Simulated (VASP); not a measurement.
# Mesh, vacuum, cutoff and functional for V(111), part 2 of 6

How far does the level below the vacuum of V(111) depend on the numerical settings, and how far on the functional?

VASP 6.6.1, plane waves and PAW; the level of theory is named at each step.

Still holding for the runs below: The magnetic state follows from one typed start and may not be the lowest.

So far, highest filled level below the vacuum (eV): step 2 (the base run) 3.74.

### Step 3. Another mesh, mesh points along a 3, k-mesh 3×3×1

Level of this step: PBE, spin-polarised from a ferromagnetic start; plane waves and PAW (V) (VASP).

The mesh decides how well the Fermi level or the band edge is found.

File INCAR:

```
SYSTEM = V
PREC = Normal
ENCUT = 350
EDIFF = 1E-06
NELM = 120
ISMEAR = 1
SIGMA = 0.1
LREAL = .FALSE.
ALGO = Normal
GGA = PE
NBANDS = 44
ISPIN = 2
MAGMOM = 2 2 2 2 2 2 2 2 2 2 2
LMAXMIX = 4
LORBIT = 11
LWAVE = .FALSE.
LCHARG = .FALSE.
NCORE = 4
IDIPOL = 3
LDIPOL = .TRUE.
DIPOL = 0.5 0.5 0.5
LVHAR = .TRUE.
LVACPOTAV = .TRUE.
```

File POSCAR:

```
V
1.0
    4.2709249584      0.0000000000      0.0000000000
    2.1354624792      3.6987295116      0.0000000000
    0.0000000000      0.0000000000     26.7179890648
V
11
Direct
    0.6666666667      0.6666666667      0.3368516986
    0.0000000000      0.0000000000      0.3694813589
    0.3333333333      0.3333333333      0.4021110192
    0.6666666667      0.6666666667      0.4347406794
    0.0000000000      0.0000000000      0.4673703397
    0.3333333333      0.3333333333      0.5000000000
    0.6666666667      0.6666666667      0.5326296603
    0.0000000000      0.0000000000      0.5652593206
    0.3333333333      0.3333333333      0.5978889808
    0.6666666667      0.6666666667      0.6305186411
    0.0000000000      0.0000000000      0.6631483014
```

File KPOINTS:

```
Automatic mesh
0
Gamma
3 3 1
0 0 0
```

Potentials, in the order of the species: V (PBE family, release 64).

Command:

```
$ mpirun -np 4 vasp_std
```

The log of the run:

```text
[banner, memory and clock lines left out]
running    4 mpi-ranks, on    1 nodes
 distrk:  each k-point on    4 cores,    1 groups
 distr:  one band on    4 cores,    1 groups

 POSCAR found type information on POSCAR V
 POSCAR found :  1 types and      11 ions
 LDA part: xc-table for (Slater+PW92), standard interpolation
 POSCAR, INCAR and KPOINTS ok, starting setup
 FFT: planning ... GRIDC
 FFT: planning ... GRID_SOFT
 FFT: planning ... GRID
 WAVECAR not read
 entering main loop
       N       E                     dE             d eps       ncg     rms          rms(c)
DAV:   1     0.365707163255E+03    0.36571E+03   -0.14424E+04   528   0.830E+02
DAV:   2    -0.521458028854E+02   -0.41785E+03   -0.38832E+03   528   0.245E+02
DAV:   3    -0.104446859135E+03   -0.52301E+02   -0.47531E+02   840   0.104E+02
DAV:   4    -0.109147173565E+03   -0.47003E+01   -0.45139E+01   816   0.418E+01
DAV:   5    -0.109336747737E+03   -0.18957E+00   -0.18676E+00   880   0.738E+00    0.392E+01
DAV:   6    -0.206309539129E+03   -0.96973E+02   -0.94438E+02  1056   0.151E+02    0.133E+02
DAV:   7    -0.965831803597E+02    0.10973E+03   -0.27377E+02   872   0.116E+02    0.471E+01
DAV:   8    -0.104429938521E+03   -0.78468E+01   -0.44402E+02  1040   0.185E+02    0.356E+01
DAV:   9    -0.947634685674E+02    0.96665E+01   -0.14686E+02   992   0.104E+02    0.344E+01
DAV:  10    -0.830906353014E+02    0.11673E+02   -0.55373E+01   928   0.645E+01    0.187E+01
DAV:  11    -0.819927917952E+02    0.10978E+01   -0.98219E+00   896   0.258E+01    0.140E+01
DAV:  12    -0.813007731529E+02    0.69202E+00   -0.30471E+00   920   0.145E+01    0.128E+01
DAV:  13    -0.821421952259E+02   -0.84142E+00   -0.29634E+00   860   0.119E+01    0.101E+01
DAV:  14    -0.828678580305E+02   -0.72566E+00   -0.35073E+00   896   0.139E+01    0.970E+00
DAV:  15    -0.834625916075E+02   -0.59473E+00   -0.39808E+00   944   0.143E+01    0.724E+00
DAV:  16    -0.853515885263E+02   -0.18890E+01   -0.46266E+00   912   0.149E+01    0.801E+00
DAV:  17    -0.836213800521E+02    0.17302E+01   -0.48505E+00   864   0.147E+01    0.766E+00
DAV:  18    -0.813635684471E+02    0.22578E+01   -0.31773E+00   892   0.128E+01    0.591E+00
DAV:  19    -0.808096776436E+02    0.55389E+00   -0.57087E-01   852   0.569E+00    0.634E+00
DAV:  20    -0.800240071306E+02    0.78567E+00   -0.34082E-01   792   0.338E+00    0.626E+00
DAV:  21    -0.801323597747E+02   -0.10835E+00   -0.39905E-01   712   0.650E+00    0.522E+00
DAV:  22    -0.803923012755E+02   -0.25994E+00   -0.96567E-02   760   0.190E+00    0.474E+00
DAV:  23    -0.810798847894E+02   -0.68758E+00   -0.95916E-02   824   0.176E+00    0.457E+00
DAV:  24    -0.828103338260E+02   -0.17304E+01   -0.63557E-01   772   0.413E+00    0.402E+00
DAV:  25    -0.843911800165E+02   -0.15808E+01   -0.54887E-01   808   0.365E+00    0.386E+00
DAV:  26    -0.866809522634E+02   -0.22898E+01   -0.18128E+00   816   0.813E+00    0.200E+00
DAV:  27    -0.874567715277E+02   -0.77582E+00   -0.38559E-01   768   0.310E+00    0.171E+00
DAV:  28    -0.880685874077E+02   -0.61182E+00   -0.22624E-01   720   0.192E+00    0.145E+00
DAV:  29    -0.894395722929E+02   -0.13710E+01   -0.74943E-01   712   0.260E+00    0.122E+00
DAV:  30    -0.900968882563E+02   -0.65732E+00   -0.28024E-01   820   0.203E+00    0.969E-01
[...]
DAV:  52    -0.926712165660E+02   -0.29123E-01   -0.50599E-03   816   0.340E-01    0.312E-01
DAV:  53    -0.927012977035E+02   -0.30081E-01   -0.53810E-03   848   0.357E-01    0.253E-01
DAV:  54    -0.927144770351E+02   -0.13179E-01   -0.66361E-03   848   0.360E-01    0.137E-01
DAV:  55    -0.927245154669E+02   -0.10038E-01   -0.14525E-03   752   0.319E-01    0.100E-01
DAV:  56    -0.927287134432E+02   -0.41980E-02   -0.42058E-04   856   0.990E-02    0.112E-01
DAV:  57    -0.927312662379E+02   -0.25528E-02   -0.17593E-04   800   0.774E-02    0.763E-02
DAV:  58    -0.927322451128E+02   -0.97887E-03   -0.78688E-05   808   0.447E-02    0.625E-02
DAV:  59    -0.927323668804E+02   -0.12177E-03   -0.26793E-05   772   0.303E-02    0.690E-02
DAV:  60    -0.927324697064E+02   -0.10283E-03   -0.11669E-04   848   0.560E-02    0.407E-02
DAV:  61    -0.927324997487E+02   -0.30042E-04   -0.27394E-04   764   0.690E-02    0.795E-03
DAV:  62    -0.927325589979E+02   -0.59249E-04   -0.28553E-05   728   0.348E-02    0.751E-03
DAV:  63    -0.927325590496E+02   -0.51655E-07   -0.38739E-06   680   0.914E-03
 [... a notice as in an earlier step ...]

   1 F= -.92732559E+02 E0= -.92733353E+02  d E =0.238199E-02  mag=     4.3999
```

Wall time 58 s (4 MPI ranks of AMD EPYC 7R13 (Zen 3), shared host); peak memory 0.52 GiB.

Parts of OUTCAR (step 3):

```text
 Found      3 irreducible k-points:

   k-points           NKPTS =      3   k-points in BZ     NKDIM =      3   number of bands    NBANDS=     44

   NELECT =      55.0000    total number of electrons

 E-fermi :  -0.1158

 spin component 1
 k-point     1 :       0.0000    0.0000    0.0000
  band No.  band energies     occupation
    ...
     27      -0.5837      1.00000
     28      -0.3497      1.00231
     29      -0.3497      1.00231
     30      -0.2995      1.01307
     31      -0.2880      1.01762
     32       0.0567     -0.01746
     33       0.0567     -0.01746
     34       0.6676     -0.00000
     35       0.8911     -0.00000
     36       0.8911     -0.00000
    ...

 k-point     2 :       0.3333   -0.0000    0.0000
  band No.  band energies     occupation
    ...
     25      -0.5973      1.00000
     26      -0.4379      1.00003
     27      -0.2917      1.01607
     28      -0.2685      1.02646
     29      -0.2556      1.03186
     30       0.0490     -0.02083
     31       0.1035     -0.00408
     32       0.1876     -0.00008
     33       0.3917     -0.00000
     34       0.7459     -0.00000
    ...

 k-point     3 :      -0.3333    0.3333    0.0000
  band No.  band energies     occupation
    ...
     27      -0.3844      1.00049
     28      -0.3844      1.00049
     29      -0.3493      1.00235
     30      -0.3367      1.00384
     31      -0.3367      1.00385
     32       0.1181     -0.00230
     33       0.1181     -0.00230
     34       0.4504     -0.00000
     35       0.6132     -0.00000
     36       0.6133     -0.00000
    ...

 spin component 2
 k-point     1 :       0.0000    0.0000    0.0000
  band No.  band energies     occupation
    ...
     23      -0.6204      1.00000
     24      -0.6204      1.00000
     25      -0.4531      1.00001
     26      -0.1232      0.56209
     27      -0.1232      0.56209
     28       0.2915     -0.00000
     29       0.2915     -0.00000
     30       0.3473     -0.00000
     31       0.3473     -0.00000
     32       0.3577     -0.00000
    ...

  Total      -11.5036774    -11.5036774    -10.5888306      0.0000000      0.0000000     -0.0000000
  in kB      -43.6685724    -43.6685724    -40.1957652      0.0000000      0.0000000     -0.0000000
  external PRESSURE =     -42.5109700 kB  Pullay stress =       0.0000000 kB

 POSITION                                       TOTAL-FORCE (eV/Angst)
 -----------------------------------------------------------------------------------
      4.27092      2.46582      9.00000         0.000000      0.000000      0.862026
      0.00000      0.00000      9.87180        -0.000000      0.000000      0.929651
      2.13546      1.23291     10.74360         0.000000     -0.000000     -0.428302
      4.27092      2.46582     11.61540         0.000000      0.000000     -0.256968
      0.00000      0.00000     12.48720        -0.000000      0.000000     -0.183490
      2.13546      1.23291     13.35899        -0.000000      0.000000      0.000000
      4.27092      2.46582     14.23079         0.000000      0.000000      0.183490
      0.00000      0.00000     15.10259        -0.000000      0.000000      0.256968
      2.13546      1.23291     15.97439         0.000000      0.000000      0.428302
      4.27092      2.46582     16.84619         0.000000     -0.000000     -0.929651
      0.00000      0.00000     17.71799        -0.000000     -0.000000     -0.862026
 -----------------------------------------------------------------------------------
    total drift:                               -0.000001     -0.000001     -0.000034

  FREE ENERGIE OF THE ION-ELECTRON SYSTEM (eV)
  ---------------------------------------------------
  free  energy   TOTEN  =       -92.7325590496 eV

  energy  without entropy=      -92.7349410369  energy(sigma->0) =      -92.73335305

 vacuum level on the upper side and lower side of the slab         3.638         3.638

 total charge
# of ion       s       p       d       tot
------------------------------------------
    1        0.484   0.297   3.391   4.172
    2        0.555   0.472   3.519   4.547
    3        0.546   0.586   3.461   4.593
    4        0.558   0.651   3.484   4.693
    5        0.560   0.650   3.493   4.703
    6        0.564   0.650   3.481   4.695
    7        0.560   0.650   3.493   4.703
    8        0.558   0.651   3.484   4.693
    9        0.546   0.586   3.461   4.593
   10        0.555   0.472   3.519   4.547
   11        0.484   0.297   3.391   4.172
--------------------------------------------------
tot          5.972   5.962  38.176  50.110

 magnetization (x)
# of ion       s       p       d       tot
------------------------------------------
    1        0.048   0.058   2.128   2.233
    2        0.009   0.054  -0.018   0.046
    3       -0.023  -0.048  -0.627  -0.698
    4        0.007   0.021   0.358   0.387
    5        0.005   0.016   0.102   0.123
    6       -0.007  -0.007  -0.216  -0.230
    7        0.005   0.016   0.102   0.123
    8        0.007   0.021   0.358   0.387
    9       -0.023  -0.048  -0.627  -0.698
   10        0.009   0.054  -0.018   0.046
   11        0.048   0.058   2.128   2.233
--------------------------------------------------
tot          0.085   0.194   3.671   3.951

[... 8 parts as in an earlier step ...]

[... 4 further parts left out ...]
```

This step gave:

```yaml
electronic_cycles: 63
free_energy_toten: -92.7326 eV
energy_at_zero_smearing: -92.7334 eV
fermi_energy: -0.1158 eV
moment_of_the_cell_from_the_last_line_of_the_log: 4.400 μB
vacuum_levels: 3.638, 3.638 eV
work_functions_of_the_upper_and_lower_face: 3.754, 3.754 eV
highest_filled_level_below_the_vacuum: 3.754 eV
```

Spin moment in the PAW sphere by atom:

| atom | spin moment in the PAW sphere (μB) |
| --- | --- |
| V1 | 2.23 |
| V2 | 0.05 |
| V3 | -0.70 |
| V4 | 0.39 |
| V5 | 0.12 |
| V6 | -0.23 |
| V7 | 0.12 |
| V8 | 0.39 |
| V9 | -0.70 |
| V10 | 0.05 |
| V11 | 2.23 |

Force by atom:

| atom | x (eV/Å) | y (eV/Å) | z (eV/Å) | size |
| --- | --- | --- | --- | --- |
| V1 | 0.000 | 0.000 | 0.862 | 0.862 |
| V2 | 0.000 | 0.000 | 0.930 | 0.930 |
| V3 | 0.000 | 0.000 | -0.428 | 0.428 |
| V4 | 0.000 | 0.000 | -0.257 | 0.257 |
| V5 | 0.000 | 0.000 | -0.183 | 0.183 |
| V6 | 0.000 | 0.000 | 0.000 | 0.000 |
| V7 | 0.000 | 0.000 | 0.183 | 0.183 |
| V8 | 0.000 | 0.000 | 0.257 | 0.257 |
| V9 | 0.000 | 0.000 | 0.428 | 0.428 |
| V10 | 0.000 | 0.000 | -0.930 | 0.930 |
| V11 | 0.000 | 0.000 | -0.862 | 0.862 |

Against the base run its depth below the vacuum changes by +0.01 eV and the energy by -6.0 meV an atom.

### Step 4. Another mesh, mesh points along a 6, k-mesh 6×6×1

Edit INCAR of step 3 so:

```diff
@@ -17,3 +17,3 @@
 LCHARG = .FALSE.
-NCORE = 4
+KPAR = 4
 IDIPOL = 3
```

POSCAR is that of step 3.

File KPOINTS:

```
Automatic mesh
0
Gamma
6 6 1
0 0 0
```

Command:

```
$ mpirun -np 4 vasp_std
```

The log of the run:

```text
[... set-up lines as in an earlier step ...]
 entering main loop
       N       E                     dE             d eps       ncg     rms          rms(c)
DAV:   1     0.368167334247E+03    0.36817E+03   -0.14443E+04  1232   0.835E+02
DAV:   2    -0.515767595753E+02   -0.41974E+03   -0.39069E+03  1232   0.245E+02
DAV:   3    -0.105145012324E+03   -0.53568E+02   -0.49295E+02  1984   0.105E+02
DAV:   4    -0.109232479521E+03   -0.40875E+01   -0.39390E+01  1900   0.411E+01
[...]
DAV:  49    -0.926699577021E+02   -0.30575E-04   -0.60937E-06  1344   0.885E-03    0.903E-03
DAV:  50    -0.926699640167E+02   -0.63146E-05   -0.12334E-06  1200   0.477E-03    0.627E-03
DAV:  51    -0.926699642598E+02   -0.24312E-06   -0.49286E-06  1348   0.930E-03
 [... a notice as in an earlier step ...]

   1 F= -.92669964E+02 E0= -.92670430E+02  d E =0.139860E-02  mag=     3.9910
```

The job ended after 2 min (4 MPI ranks; peak memory 1.3 GiB).

Parts of OUTCAR (step 4):

```text
  Total      -11.1054506    -11.1054506    -11.0253480      0.0000000      0.0000000      0.0000000
  in kB      -42.1568824    -42.1568824    -41.8528088      0.0000000      0.0000000      0.0000000
  external PRESSURE =     -42.0555245 kB  Pullay stress =       0.0000000 kB

 POSITION                                       TOTAL-FORCE (eV/Angst)
 -----------------------------------------------------------------------------------
      4.27092      2.46582      9.00000        -0.000000      0.000000      0.969685
      0.00000      0.00000      9.87180         0.000000     -0.000000      0.942933
      2.13546      1.23291     10.74360        -0.000000     -0.000000     -0.397460
      4.27092      2.46582     11.61540         0.000000      0.000000     -0.419234
      0.00000      0.00000     12.48720        -0.000000      0.000000     -0.268473
      2.13546      1.23291     13.35899         0.000000      0.000000     -0.000000
      4.27092      2.46582     14.23079         0.000000      0.000000      0.268473
      0.00000      0.00000     15.10259        -0.000000     -0.000000      0.419234
      2.13546      1.23291     15.97439         0.000000      0.000000      0.397460
      4.27092      2.46582     16.84619        -0.000000      0.000000     -0.942933
      0.00000      0.00000     17.71799         0.000000     -0.000000     -0.969685
 -----------------------------------------------------------------------------------
    total drift:                               -0.000001     -0.000001     -0.000033

  FREE ENERGIE OF THE ION-ELECTRON SYSTEM (eV)
  ---------------------------------------------------
  free  energy   TOTEN  =       -92.6699642598 eV

  energy  without entropy=      -92.6713628588  energy(sigma->0) =      -92.67043046

 magnetization (x)
# of ion       s       p       d       tot
------------------------------------------
    1        0.045   0.047   2.071   2.163
    2        0.008   0.045   0.017   0.070
    3       -0.023  -0.049  -0.629  -0.701
    4        0.004   0.011   0.223   0.238
    5        0.005   0.005   0.071   0.081
    6       -0.003  -0.010  -0.070  -0.084
    7        0.005   0.005   0.071   0.081
    8        0.004   0.011   0.223   0.238
    9       -0.023  -0.049  -0.629  -0.701
   10        0.008   0.045   0.017   0.070
   11        0.045   0.047   2.071   2.163
--------------------------------------------------
tot          0.073   0.108   3.436   3.617

[... 1 part as in an earlier step ...]

[... 2 further parts left out ...]
[key lines of the parts left out:]
E-fermi :  -0.1254
```

Spin moment in the PAW sphere by atom:

| atom | spin moment in the PAW sphere (μB) |
| --- | --- |
| V1 | 2.16 |
| V2 | 0.07 |
| V3 | -0.70 |
| V4 | 0.24 |
| V5 | 0.08 |
| V6 | -0.08 |
| V7 | 0.08 |
| V8 | 0.24 |
| V9 | -0.70 |
| V10 | 0.07 |
| V11 | 2.16 |

Against the base run its depth below the vacuum changes by +0.01 eV and the energy by -0.3 meV an atom.

### Step 5. Another mesh, mesh points along a 12, k-mesh 12×12×1

INCAR is that of step 4.

POSCAR is that of step 4.

File KPOINTS:

```
Automatic mesh
0
Gamma
12 12 1
0 0 0
```

Command:

```
$ mpirun -np 4 vasp_std
```

The log of the run:

```text
[... set-up lines as in an earlier step ...]
 entering main loop
       N       E                     dE             d eps       ncg     rms          rms(c)
DAV:   1     0.364340597904E+03    0.36434E+03   -0.14403E+04  3344   0.830E+02
DAV:   2    -0.515118857276E+02   -0.41585E+03   -0.38677E+03  3344   0.245E+02
DAV:   3    -0.104879647505E+03   -0.53368E+02   -0.48818E+02  5328   0.105E+02
DAV:   4    -0.109200424277E+03   -0.43208E+01   -0.41374E+01  5208   0.417E+01
[...]
DAV:  72    -0.926685158321E+02   -0.10451E-05   -0.25540E-06  3136   0.934E-03    0.354E-03
DAV:  73    -0.926685168591E+02   -0.10270E-05   -0.25031E-06  3180   0.580E-03    0.225E-03
DAV:  74    -0.926685176076E+02   -0.74850E-06   -0.60625E-07  2400   0.391E-03
 [... a notice as in an earlier step ...]

   1 F= -.92668518E+02 E0= -.92669649E+02  d E =0.339307E-02  mag=     4.1007
```

Wall time 6.7 min (4 MPI ranks); peak memory 1.7 GiB.

From OUTCAR (step 5):

```text
  Total      -11.0635225    -11.0635225    -11.0774123     -0.0000000     -0.0000000      0.0000000
  in kB      -41.9977212    -41.9977212    -42.0504474     -0.0000000     -0.0000000      0.0000000
  external PRESSURE =     -42.0152966 kB  Pullay stress =       0.0000000 kB

 POSITION                                       TOTAL-FORCE (eV/Angst)
 -----------------------------------------------------------------------------------
      4.27092      2.46582      9.00000        -0.000000     -0.000000      0.969354
      0.00000      0.00000      9.87180        -0.000000     -0.000000      0.924256
      2.13546      1.23291     10.74360        -0.000000     -0.000000     -0.392174
      4.27092      2.46582     11.61540         0.000000     -0.000000     -0.384781
      0.00000      0.00000     12.48720        -0.000000     -0.000000     -0.255172
      2.13546      1.23291     13.35899        -0.000000     -0.000000      0.000000
      4.27092      2.46582     14.23079         0.000000      0.000000      0.255172
      0.00000      0.00000     15.10259        -0.000000     -0.000000      0.384781
      2.13546      1.23291     15.97439         0.000000     -0.000000      0.392174
      4.27092      2.46582     16.84619         0.000000      0.000000     -0.924256
      0.00000      0.00000     17.71799        -0.000000     -0.000000     -0.969354
 -----------------------------------------------------------------------------------
    total drift:                               -0.000001     -0.000001     -0.000032

  FREE ENERGIE OF THE ION-ELECTRON SYSTEM (eV)
  ---------------------------------------------------
  free  energy   TOTEN  =       -92.6685176076 eV

  energy  without entropy=      -92.6719106728  energy(sigma->0) =      -92.66964863

 magnetization (x)
# of ion       s       p       d       tot
------------------------------------------
    1        0.046   0.048   2.077   2.171
    2        0.008   0.047   0.048   0.103
    3       -0.023  -0.048  -0.619  -0.689
    4        0.004   0.012   0.225   0.241
    5        0.005   0.008   0.056   0.069
    6       -0.003  -0.008  -0.070  -0.081
    7        0.005   0.008   0.056   0.069
    8        0.004   0.012   0.225   0.241
    9       -0.023  -0.048  -0.619  -0.689
   10        0.008   0.047   0.048   0.103
   11        0.046   0.048   2.077   2.171
--------------------------------------------------
tot          0.076   0.127   3.505   3.709

[... 1 part as in an earlier step ...]

[... 2 further parts left out ...]
[key lines of the parts left out:]
E-fermi :  -0.1194
```

Spin moment in the PAW sphere by atom:

| atom | spin moment in the PAW sphere (μB) |
| --- | --- |
| V1 | 2.17 |
| V2 | 0.10 |
| V3 | -0.69 |
| V4 | 0.24 |
| V5 | 0.07 |
| V6 | -0.08 |
| V7 | 0.07 |
| V8 | 0.24 |
| V9 | -0.69 |
| V10 | 0.10 |
| V11 | 2.17 |

Against the base run its depth below the vacuum changes by +0.00 eV and the energy by -0.2 meV an atom.

### Step 6. The series together

Times are for 4 MPI ranks of AMD EPYC 7R13 (Zen 3), shared host. The runs compared:

| no. | mesh points along a | highest filled level below the vacuum (eV) | energy at zero smearing less the lowest (eV) | time | memory (GiB) |
| --- | --- | --- | --- | --- | --- |
| 1 | 3 | 3.754 | 0 | 58 s | 0.52 |
| 2 | 6 | 3.749 | 0.06292 | 2 min | 1.3 |
| 3 | 12 | 3.744 | 0.06370 | 6.7 min | 1.7 |

(Continued in part 3 of 6.)

[Lines on the potential files, build, host, timing and source positions are cut from VASP's logs without a mark.]

[Logs are printed without paths, hosts, clocks, repeated set-up lines and the standing remarks that a program may print on its own settings, such as how far it seeks lower states.]

[Hosts, paths, dates, database ids (printed as entryN), source tags and the programs' standing remarks are cut or masked in the printed files.]

[In band tables of VASP the shares of atoms and orbitals are scaled to a sum of 1 inside the atoms' spheres.]

[Runs that stopped without an error message from VASP are left out.]
